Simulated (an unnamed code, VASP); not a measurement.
## TaSiSe4 (1T-SiSe2 under 2H-TaSe2, AA') in two plane-wave programs

Wanted: the spread between two codes on one cell, functional and k mesh. The cell is taken from a series of runs on this material, whose earlier steps may have relaxed, scaled, displaced or heated it; both programs get it as it stands.

Method: plane waves, with VASP 6.6.1 beside it; PBE with D3(BJ), in the unnamed code.

## (1) The structure

The cell holds 6 atoms: 4 Se, 1 Si and 1 Ta. Cell: a = 3.451 Å, b = 3.451 Å, c = 27.257 Å, α = 90.0°, β = 90.0°, γ = 120.0°. Vacuum lies along c.

## (2) VASP: single point, PBE with D3(BJ)

A single point takes one fixed geometry, so differences don't come from the geometry; what else differs is listed under the comparison.

Lines of VASP's logs that name or quote its potential files are left out.

File INCAR:

```
SYSTEM = TaSiSe4
PREC = Accurate
ENCUT = 400
EDIFF = 1E-06
NELM = 120
ISMEAR = -1
SIGMA = 0.05
LREAL = .FALSE.
ALGO = Normal
GGA = PE
IVDW = 12
NBANDS = 25
LASPH = .TRUE.
LORBIT = 11
LWAVE = .FALSE.
LCHARG = .FALSE.
ISIF = 2
LDIPOL = .TRUE.
IDIPOL = 3
DIPOL = 0.5 0.5 0.495
LVHAR = .TRUE.
GGA_COMPAT = .FALSE.
NELMDL = -8
KPAR = 2
```

File POSCAR:

```
TaSiSe4
1.0
    3.4505175544      0.0000000000      0.0000000000
   -1.7252587772      2.9882358583      0.0000000000
    0.0000000000      0.0000000000     27.2570668814
Se Si Ta
4 1 1
Direct
    0.6666666667      0.3333333333      0.3301895996
    0.3333333333      0.6666666667      0.4359417713
    0.0000000000      0.0000000000      0.5469169612
    0.0000000000      0.0000000000      0.6698104004
    0.0000000000      0.0000000000      0.3830328050
    0.3333333333      0.6666666667      0.6080564234
```

File KPOINTS:

```
Automatic mesh
0
Gamma
18 18 1
0 0 0
```

The projector-augmented-wave data sets are Se, Si and Ta_pv (PBE family, release 64).

On the command line:

```
mpirun -np 2 vasp_std
```

Numbers of over 12 decimals in the logs are rounded to 6 here.

What it wrote:

```text
[banner, memory and clock lines left out]
running    2 mpi-ranks, on    1 nodes
 distrk:  each k-point on    1 cores,    2 groups
 distr:  one band on    1 cores,    1 groups

 POSCAR found type information on POSCAR SeSiTa
 POSCAR found :  3 types and       6 ions
 LDA part: xc-table for (Slater+PW92), standard interpolation
 POSCAR, INCAR and KPOINTS ok, starting setup
 FFT: planning ... GRIDC
 FFT: planning ... GRID_SOFT
 FFT: planning ... GRID
 WAVECAR not read
 entering main loop
       N       E                     dE             d eps       ncg     rms          rms(c)
DAV:   1     0.227683801040E+03    0.22768E+03   -0.14817E+04  2162   0.997E+02
DAV:   2    -0.131824914934E+02   -0.24087E+03   -0.23707E+03  2477   0.220E+02
DAV:   3    -0.353364017013E+02   -0.22154E+02   -0.21949E+02  2299   0.679E+01
DAV:   4    -0.358881524682E+02   -0.55175E+00   -0.54989E+00  2779   0.117E+01
DAV:   5    -0.358983244956E+02   -0.10172E-01   -0.10166E-01  2467   0.146E+00
DAV:   6    -0.358987576274E+02   -0.43313E-03   -0.43299E-03  2892   0.269E-01
DAV:   7    -0.358987712781E+02   -0.13651E-04   -0.13648E-04  2524   0.399E-02
DAV:   8    -0.358987719567E+02   -0.67860E-06   -0.67843E-06  2268   0.765E-03    0.162E+01
DAV:   9    -0.349366569785E+02    0.96211E+00   -0.58707E+00  2326   0.113E+01    0.816E+00
DAV:  10    -0.415037944926E+02   -0.65671E+01   -0.77002E+01  2830   0.260E+01    0.743E+00
DAV:  11    -0.345267284595E+02    0.69771E+01   -0.49843E+01  2907   0.202E+01    0.314E+00
DAV:  12    -0.347077998689E+02   -0.18107E+00   -0.65466E+00  2228   0.804E+00    0.156E+00
DAV:  13    -0.346363632585E+02    0.71437E-01   -0.48127E-01  2491   0.345E+00    0.929E-01
DAV:  14    -0.346207273936E+02    0.15636E-01   -0.66057E-02  2498   0.109E+00    0.680E-01
[...]
DAV:  22    -0.346037356027E+02   -0.55107E-04   -0.11495E-05  2274   0.129E-02    0.175E-02
DAV:  23    -0.346037690808E+02   -0.33478E-04   -0.54013E-06  2074   0.136E-02    0.133E-02
DAV:  24    -0.346038151289E+02   -0.46048E-04   -0.86260E-06  2018   0.137E-02    0.100E-02
DAV:  25    -0.346038453972E+02   -0.30268E-04   -0.45931E-06  2124   0.103E-02    0.683E-03
DAV:  26    -0.346038511079E+02   -0.57107E-05   -0.10137E-06  1616   0.447E-03    0.537E-03
DAV:  27    -0.346038525946E+02   -0.14867E-05   -0.15623E-07  1181   0.239E-03    0.385E-03
DAV:  28    -0.346038579998E+02   -0.54052E-05   -0.53194E-07  1645   0.347E-03    0.131E-03
DAV:  29    -0.346038587920E+02   -0.79219E-06   -0.11634E-07  1139   0.177E-03
   1 F= -.36718403E+02 E0= -.36707649E+02  d E =-.215087E-01
```

OUTCAR, selected parts (step 2):

```text
ion  position               nearest neighbor table
   1  0.667  0.333  0.330-   5 2.46   5 2.46   5 2.46
   2  0.333  0.667  0.436-   5 2.46   5 2.46   5 2.46
   3  0.000  0.000  0.547-   6 2.60   6 2.60   6 2.60
   4  0.000  0.000  0.670-   6 2.61   6 2.61   6 2.61
   5  0.000  0.000  0.383-   1 2.46   1 2.46   1 2.46   2 2.46   2 2.46   2 2.46
   6  0.333  0.667  0.608-   3 2.60   3 2.60   3 2.60   4 2.61   4 2.61   4 2.61

  LATTYP: Found a hexagonal cell.
 ALAT       =     3.4505175544
 C/A-ratio  =     7.8994140594

 Subroutine GETGRP returns: Found  6 space group operations
 (whereof  6 operations were pure point group operations)

The static configuration has the point symmetry C_3v.

 Found     37 irreducible k-points:

   k-points           NKPTS =     37   k-points in BZ     NKDIM =     37   number of bands    NBANDS=     25

   dimension x,y,z NGX =    24 NGY =   24 NGZ =  180
   dimension x,y,z NGXF=    48 NGYF=   48 NGZF=  360

   ENCUT  =  400.0 eV  29.40 Ry    5.42 a.u.   5.63  5.63 44.45*2*pi/ulx,y,z

   NELECT =      39.0000    total number of electrons

 k-points in reciprocal lattice and weights: Automatic mesh
   0.00000000  0.00000000  0.00000000       0.003
   0.05555556 -0.00000000  0.00000000       0.019
   0.11111111 -0.00000000  0.00000000       0.019
   0.16666667 -0.00000000  0.00000000       0.019
   0.22222222 -0.00000000  0.00000000       0.019
   0.27777778 -0.00000000  0.00000000       0.019
   0.33333333 -0.00000000  0.00000000       0.019
   0.38888889  0.00000000  0.00000000       0.019
   0.44444444 -0.00000000  0.00000000       0.019
[...]
0.33333333  0.27777778  0.00000000       0.037
   0.33333333  0.33333333  0.00000000       0.006

 dipolmoment           0.000000      0.000000      0.006608 electrons x Angstroem

 average (electrostatic) potential at core
       1 -58.9277       2 -58.9500       3 -58.8298       4 -58.7129       5 -91.1627
       6 -43.9376

 E-fermi :  -0.8916

 k-point     1 :       0.0000    0.0000    0.0000
  band No.  band energies     occupation
    ...
     15      -1.7565      2.00000
     16      -1.5388      2.00000
     17      -1.5388      2.00000
     18      -1.3680      1.99985
     19      -1.3680      1.99985
     20      -0.1221      0.00000
     21       1.6178      0.00000
     22       2.3238      0.00000
     23       2.3238      0.00000
     24       2.4242      0.00000
    ...

 k-point     2 :       0.0556   -0.0000    0.0000
  band No.  band energies     occupation
    ...
     15      -1.8662      2.00000
     16      -1.8041      2.00000
     17      -1.6788      2.00000
     18      -1.4494      1.99997
     19      -1.1727      1.99280
     20      -0.1345      0.00000
     21       1.8200      0.00000
     22       2.2456      0.00000
     23       2.3478      0.00000
     24       2.3809      0.00000
    ...

 k-point     3 :       0.1111   -0.0000    0.0000
  band No.  band energies     occupation
    ...
     15      -2.2645      2.00000
     16      -2.0781      2.00000
     17      -2.0215      2.00000
     18      -1.5698      2.00000
     19      -1.0534      1.92436
     20      -0.2464      0.00000
     21       1.9139      0.00000
     22       2.0863      0.00000
     23       2.2724      0.00000
     24       2.2731      0.00000
    ...

 Edisp (eV)   -2.11454

  Total       0.09377     0.09377     0.12055     0.00000     0.00000     0.00000
  in kB       0.53456     0.53456     0.68725     0.00000     0.00000     0.00000
  external pressure =        0.59 kB  Pullay stress =        0.00 kB

  energy-cutoff  :      400.00
  volume of cell :      281.05
      direct lattice vectors                 reciprocal lattice vectors
     3.450517554  0.000000000  0.000000000     0.289811596  0.167322803  0.000000000
    -1.725258777  2.988235858  0.000000000     0.000000000  0.334645606  0.000000000
     0.000000000  0.000000000 27.257066881     0.000000000  0.000000000  0.036687733

 POSITION                                       TOTAL-FORCE (eV/Angst)
 -----------------------------------------------------------------------------------
      1.72526      0.99608      9.00000        -0.000000      0.000000     -0.020014
     -0.00000      1.99216     11.88249        -0.000000      0.000000      0.020509
      0.00000      0.00000     14.90735         0.000000     -0.000000     -0.033521
      0.00000      0.00000     18.25707        -0.000000      0.000000      0.033020
      0.00000      0.00000     10.44035         0.000000     -0.000000     -0.000894
     -0.00000      1.99216     16.57383         0.000000     -0.000000      0.000901
 -----------------------------------------------------------------------------------
    total drift:                               -0.000000      0.000000      0.000066

  FREE ENERGIE OF THE ION-ELECTRON SYSTEM (eV)
  ---------------------------------------------------
  free  energy   TOTEN  =       -36.7184031641 eV

  energy  without entropy=      -36.6968944814  energy(sigma->0) =      -36.70764882

 vacuum level on the upper side and lower side of the slab         4.561         4.445

 total charge
# of ion       s       p       d       tot
------------------------------------------
    1        1.479   2.354   0.046   3.879
    2        1.481   2.350   0.048   3.879
    3        1.471   2.373   0.055   3.898
    4        1.469   2.369   0.051   3.889
    5        0.695   0.769   0.000   1.464
    6        0.288   6.179   2.290   8.756
--------------------------------------------------
tot          6.883  16.393   2.490  25.765

[... 3 further parts left out ...]
```

This run has no spin polarisation. Its electron count is odd, so without a moment it is a metal by construction.

## (3) the unnamed code: single point, PBE with D3(BJ)

The unnamed code runs on its default PAW (the set named soft_2) files.

The same cell, functional, mesh and smearing now go to the unnamed code, which takes its cutoff from its data sets.

File input.yaml:

```yaml
crystal:
  lattice:
    - [3.4505175544, 0.0, 0.0]
    - [-1.7252587772, 2.9882358583, 0.0]
    - [0.0, 0.0, 27.2570668814]
  atoms:
    - { symbol: Se, position: [0.6666666667, 0.3333333333, 0.3301895996] }
    - { symbol: Si, position: [0.0, 0.0, 0.383032805] }
    - { symbol: Se, position: [0.3333333333, 0.6666666667, 0.4359417713] }
    - { symbol: Se, position: [0.0, 0.0, 0.5469169612] }
    - { symbol: Ta, position: [0.3333333333, 0.6666666667, 0.6080564234] }
    - { symbol: Se, position: [0.0, 0.0, 0.6698104004] }
kpoints:
  mp_grid: { grid: [18, 18, 1] }
  band_path:
    path: [[0, 0, 0], [0.5, 0, 0], [0.33333333, 0.33333333, 0], [0, 0, 0]]
    npoints: 16
hamiltonian:
  xc: pbe
  dispersion: d3bj
scf:
  occupations: { method: fermi_dirac, width: 0.05 }
  convergence: { dr2_threshold: 1.0e-10 }
efield:
  axis: 3
  dipole_correction: true
  ramp_position: 0.97
  ramp_width: 0.06
  amplitude: 0
output:
  dos: { projected: true, e_range: [-6, 5] }
  bader: true
  write_potential: true
  write_density: true
  volumetric_format: npy
  elf: true
```

On the command line:

```
dft run input.yaml --threads 4 --pin off --max-ram 6144MiB --backend cpu --events-out ev --progress --plain --runs-dir out
```

What it wrote:

```text
Engine: dft, x86_64-unknown-linux-gnu
Pseudopotentials: kind: paw
Pseudopotential: Se, paw, valence charge 16, recommended cutoff 420 eV (normal), Se.paw
Pseudopotential: Si, paw, valence charge 4, recommended cutoff 420 eV (normal), Si.paw
Pseudopotential: Ta, paw, valence charge 13, recommended cutoff 420 eV (normal), Ta.paw
Functional definition: PBE
  parameter kappa = 0.804
  parameter beta = 0.066725
  exchange = pbe_x(kappa = kappa, mu = beta*pi^2/3)
  correlation = pbe_c(beta = beta)
Crystal: 6 atoms, lattice volume = 281.047 Å³
Basis set: ecut = 420 eV, 5455 PW (Γ)
Bands: 49, of which v1, the nominal top of the filled ones, is band 41 counted from 1 (40 counted from 0)
Symmetry: 6 space group operations
Space group: P3m1 (ITA 156), of the structure as read, at distance tolerance 6.6e-5 Å
k-points: 37 of 324 (time reversal used)
Non-local potential: Se, projectors of the file, l = 0: 2, l = 1: 2, l = 2: 3, l = 3: 1
Non-local potential: Si, projectors of the file, l = 0: 2, l = 1: 2, l = 2: 2
Non-local potential: Ta, projectors of the file, l = 0: 3, l = 1: 2, l = 2: 2, l = 3: 1
PAW form: soft (Blöchl's): semilocal exchange-correlation on the pseudo side does not see the compensation charge
PAW one-centre angular grid: Se, 590 points (default); XC on 64 Gauss nodes
PAW one-centre angular grid: Si, 110 points (default); XC on 64 Gauss nodes
PAW one-centre angular grid: Ta, 590 points (default); XC on 64 Gauss nodes
Initial density: superposition of atomic densities (neutral atoms: chi_scale 0, normalization atom), corrected by the library's trained network
Initial wavefunctions: pseudopotential atomic-orbital guess
Functional: x = pbe(κ = 0.804, μ = 0.219515), c = pbe(β = 0.066725)
SCF iter   1: F=—  HF=-32449.886085 eV  |F-HF|=—  |Δ(HF+E_count)|=         —  Δρ=2.76e-3  dr2=1.72e-1  ethr=1.77e-3  p=-0.000 e·Å  D=-2.49e-4 V/Å  ΔV_dip=0.01 eV  dr2_dipole=3.32e-3  V_vac-E_F(+/−)=4.91/4.90 eV  ⟨swp⟩=9.6  Hψ=8053  notcnv=0  defer=7
efield: sawtooth ramp at fractional position 0.9700 (set: `efield.ramp_position`, or a place that a band, a saddle search or an elastic batch's reference lends), width 0.0600; the density the first Hamiltonian is built on has a dipole p = -0.000 e·Å; the dipole correction subtracts the counter field D = -2.49e-4 V/Å, which shifts the + side's vacuum level by +0.01 eV against the − side's; the planar-averaged density in the ramp window peaks in size at 2.2e-5 e/Å³
preconditioner: auto → LDOS  [metal: Δε(μ)=0.015 eV  Ē_g=9.215 eV  σ=0.050 eV  W_gap=0.08  n_scr=60 (ndim 8)  ℏωp=12.7 eV  f_vac=0.543  D(μ)=2.69/eV (n_scr^D=10)  β→1.0]
SCF iter   2: F=—  HF=-32449.940562 eV  |F-HF|=—  |Δ(HF+E_count)|=   5.45e-2  Δρ=4.36e-3  dr2=5.57e-1  ethr=2.12e-4  p=0.029 e·Å  D=1.89e-2 V/Å  ΔV_dip=-0.52 eV  dr2_dipole=1.05e-1  V_vac-E_F(+/−)=5.56/6.07 eV  ⟨swp⟩=3.5  Hψ=2916  notcnv=0  defer=106  recentre
SCF iter   3: F=—  HF=-32449.878294 eV  |F-HF|=—  |Δ(HF+E_count)|=   6.23e-2  Δρ=1.35e-3  dr2=3.61e-2  ethr=2.12e-4  p=-0.009 e·Å  D=-5.66e-3 V/Å  ΔV_dip=0.15 eV  dr2_dipole=2.17e-3  V_vac-E_F(+/−)=5.24/5.09 eV  ⟨swp⟩=3.6  Hψ=2600  notcnv=0  defer=107
SCF iter   4: F=—  HF=-32449.876087 eV  |F-HF|=—  |Δ(HF+E_count)|=   2.21e-3  Δρ=4.06e-4  dr2=1.66e-3  ethr=4.46e-5  p=-0.008 e·Å  D=-5.14e-3 V/Å  ΔV_dip=0.14 eV  dr2_dipole=1.71e-4  V_vac-E_F(+/−)=5.42/5.28 eV  ⟨swp⟩=1.8  Hψ=2220  notcnv=0  defer=104
SCF iter   5: F=—  HF=-32449.875850 eV  |F-HF|=—  |Δ(HF+E_count)|=   2.37e-4  Δρ=1.71e-4  dr2=1.14e-4  ethr=2.04e-6  p=-0.007 e·Å  D=-4.44e-3 V/Å  ΔV_dip=0.12 eV  dr2_dipole=1.28e-6  V_vac-E_F(+/−)=5.45/5.33 eV  ⟨swp⟩=2.7  Hψ=2395  notcnv=0  defer=103
SCF iter   6: F=—  HF=-32449.875869 eV  |F-HF|=—  |Δ(HF+E_count)|=   1.97e-5  Δρ=8.58e-5  dr2=4.78e-5  ethr=1.41e-7  p=-0.006 e·Å  D=-4.06e-3 V/Å  ΔV_dip=0.11 eV  dr2_dipole=1.42e-6  V_vac-E_F(+/−)=5.45/5.34 eV  ⟨swp⟩=2.2  Hψ=2353  notcnv=0  defer=103
SCF iter   7: F=—  HF=-32449.875862 eV  |F-HF|=—  |Δ(HF+E_count)|=   7.39e-6  Δρ=3.88e-5  dr2=1.17e-5  ethr=5.90e-8  p=-0.007 e·Å  D=-4.19e-3 V/Å  ΔV_dip=0.11 eV  dr2_dipole=1.01e-6  V_vac-E_F(+/−)=5.45/5.33 eV  ⟨swp⟩=2.2  Hψ=2263  notcnv=0  defer=103
SCF iter   8: F=—  HF=-32449.875861 eV  |F-HF|=—  |Δ(HF+E_count)|=   7.97e-7  Δρ=1.64e-5  dr2=1.32e-6  ethr=1.44e-8  p=-0.006 e·Å  D=-4.17e-3 V/Å  ΔV_dip=0.11 eV  dr2_dipole=3.73e-9  V_vac-E_F(+/−)=5.45/5.33 eV  ⟨swp⟩=2.1  Hψ=2149  notcnv=0  defer=103
SCF iter   9: F=—  HF=-32449.875869 eV  |F-HF|=—  |Δ(HF+E_count)|=   8.09e-6  Δρ=6.83e-6  dr2=1.53e-7  ethr=1.63e-9  p=-0.007 e·Å  D=-4.19e-3 V/Å  ΔV_dip=0.11 eV  dr2_dipole=1.78e-8  V_vac-E_F(+/−)=5.45/5.33 eV  ⟨swp⟩=2.1  Hψ=2308  notcnv=0  defer=103
SCF iter  10: F=—  HF=-32449.875869 eV  |F-HF|=—  |Δ(HF+E_count)|=   1.94e-7  Δρ=3.22e-6  dr2=1.78e-7  ethr=1.89e-10  p=-0.006 e·Å  D=-4.16e-3 V/Å  ΔV_dip=0.11 eV  dr2_dipole=2.88e-8  V_vac-E_F(+/−)=5.45/5.33 eV  ⟨swp⟩=2.9  Hψ=2332  notcnv=0  defer=103
SCF iter  11: F=—  HF=-32449.875869 eV  |F-HF|=—  |Δ(HF+E_count)|=   4.50e-9  Δρ=8.94e-7  dr2=5.54e-9  ethr=1.89e-10  p=-0.006 e·Å  D=-4.18e-3 V/Å  ΔV_dip=0.11 eV  dr2_dipole=5.11e-10  V_vac-E_F(+/−)=5.45/5.33 eV  ⟨swp⟩=2.0  Hψ=2062  notcnv=0  defer=103
SCF iter  12: F=—  HF=-32449.875869 eV  |F-HF|=—  |Δ(HF+E_count)|=   1.40e-9  Δρ=3.35e-7  dr2=3.05e-10  ethr=6.84e-12  p=-0.006 e·Å  D=-4.18e-3 V/Å  ΔV_dip=0.11 eV  dr2_dipole=7.13e-13  V_vac-E_F(+/−)=5.45/5.33 eV  ⟨swp⟩=2.1  Hψ=2315  notcnv=0  defer=103
SCF iter  13: F=-32449.875869 eV  HF=-32449.875869 eV  |F-HF|=1.20e-10  |Δ(HF+E_count)|=  3.46e-10  Δρ=9.55e-8  dr2=3.92e-11  ethr=1.00e-12  p=-0.006 e·Å  D=-4.18e-3 V/Å  ΔV_dip=0.11 eV  dr2_dipole=3.16e-13  V_vac-E_F(+/−)=5.45/5.33 eV  ⟨swp⟩=11.3  Hψ=5760  notcnv=0
SCF 1 converged in 13 iterations: F = -32449.875869 eV  dr2 = 3.92e-11
  greatest PAW one-centre occupation: 1.000 electrons in one spin orbital (limit 2), on the Se atom at site 3 (counted from 0), in its partial waves of l = 2
NSCF: frozen V_eff on 49 k-points
efield: sawtooth ramp at fractional position 0.9700 (kept from the solve that this one continues, or follows in the run), width 0.0600; the density the first Hamiltonian is built on has a dipole p = -0.006 e·Å; the dipole correction subtracts the counter field D = -4.18e-3 V/Å, which shifts the + side's vacuum level by +0.11 eV against the − side's; the planar-averaged density in the ramp window peaks in size at 1.6e-5 e/Å³
WARN: The output density's exchange-correlation potential varies sharply where the density is thin. Do not read a vacuum level from v_tot or v_xc, or from such a field of the output density. On a cell that repeats whose density bears no net charge and no dipole along the vacuum's axis use v_es (v_loc + v_h of the components); under efield.dipole_correction with no amplitude use v_es + v_field, which holds any externa [...]
SCF converged after 13 iterations
Free energy (F): -32449.875869 eV
Harris-Foulkes:  -32449.875869 eV  (|F-HF|=1.20e-10)
Internal energy: -32449.854379 eV  (E = F + TS)
E sigma→0 (E₀):  -32449.865124 eV
Entropy (-TS):   -0.021491 eV (-3.582 meV/atom)
Fermi energy:    1.614763 eV
Dipole field:    D = -0.004182 V/Å  (p = -0.006495 e·Å, saw-weighted, corrected)
Work function:   Φ+ = 5.4466 eV   Φ− = 5.3326 eV
Levels:          The Fermi level and band energies are counted from a zero that moves with the ramp; work functions are not
--- Per-component energies (eV) ---
  E_band       = -2283.272941
  E_kinetic    = 885.499589
  E_local      = -95849.042415  (includes V_loc(G=0)·N_el)
  E_nonlocal   = -2345.183364
  E_hartree    = 47455.540726
  E_xc         = -692.945813
  E_vxc        = -646.914673  (∫ρ·V_xc dr)
  E_paw        = -16553.802355  (= ΣΔE_a)
  E_vpaw       = 761.212332  (= ΣTr[D̂ρ^β])
  E_aug_tail   = -0.002222  (compensation charges beyond the density's cutoff)
  E_efield     = 0.000014  (sawtooth field / dipole correction)
  E_vefield    = 0.075553  (∫n·V_field dr)
  E_ewald      = 34652.196284
  E_disp       = -2.114822  (pairwise vdW)
  E_smearing   = -0.021491  (= −TS)
  E_closure    = -0.000000  (closes the sum)
  Σ components = -32449.875869   (vs F -32449.875869, Δ=0.00e0)
--- Band table (eV; the first three rows and the last of 37) ---
  k-point 0: bands = [... 37 lower, 0.9696, 1.1376, 1.1376, 2.3832, 4.1293, 4.8287, 4.8287, 4.9259, ... 4 higher]
  k-point 1: bands = [... 37 lower, 0.8241, 1.0563, 1.3328, 2.3706, 4.3298, 4.7506, 4.8515, 4.8831, ... 4 higher]
  k-point 2: bands = [... 37 lower, 0.4841, 0.9310, 1.4513, 2.2588, 4.4201, 4.5926, 4.7760, 4.7795, ... 4 higher]
  k-point 36: bands = [... 37 lower, -0.1813, 0.0181, 0.0895, 2.2889, 3.4238, 3.7887, 5.1840, 5.7853, ... 4 higher]
--- Bader charges: 6 sites ---
  site symbol  charge [e]  shift [e]
     0     Se     -0.8483     0.0070
     1     Si      1.6856     0.0136
     2     Se     -0.8334     0.0066
     3     Se     -0.7714     0.0026
     4     Ta      1.5311     0.0052
     5     Se     -0.7635     0.0026
  estimated error of the sums over rays = 6.5e-4 e
```

The job ended after 29 s (4 threads of Intel Xeon Platinum 8375C at 2.90GHz (Ice Lake), shared host; peak memory 1 GiB).

The column dr2 measures how far the density is from self-consistency, as an energy; F and HF (Harris–Foulkes) agree once it is small.

## (4) Differences

Known differences besides the potentials themselves: the data sets hold 81 valence electrons in the unnamed code (on its default PAW (the set named soft_2) files) and 39 in VASP; the cutoff is 420 eV in the unnamed code and 400 eV in VASP. Total energies have different zeros and are not compared.

The two programs side by side:

| quantity | unnamed code | VASP | difference |
| --- | --- | --- | --- |
| work function, lower of the two faces (eV) | 5.33 | 5.34 | 0.00 |
| work function, higher of the two faces (eV) | 5.45 | 5.45 | -0.01 |

Where the cell holds vacuum, a pressure given here is an average over it and none of the material.

## (5) What came out

```json
{
 "difference in work function, higher of the two faces (single point, PBE with D3(BJ))": "-0.0060 eV"
}
```

What this shows: The difference in work function, higher of the two faces is -0.0060 eV (single point, PBE with D3(BJ)). The data sets hold unlike numbers of valence electrons (81 in the unnamed code and 39 in VASP), so part of the differences may come from the potentials. How closely two codes agree says nothing of how well the functional describes the real material.

[Lines on the potential files, build, host, timing and source positions are cut from VASP's logs without a mark.]

[Logs are printed without paths, hosts, clocks, repeated set-up lines and the standing remarks that a program may print on its own settings, such as how far it seeks lower states.]

[Hosts, paths, dates, database ids (printed as entryN), source tags and the programs' standing remarks are cut or masked in the printed files.]

[VASP runs that did not converge can be left out without a line of their own.]
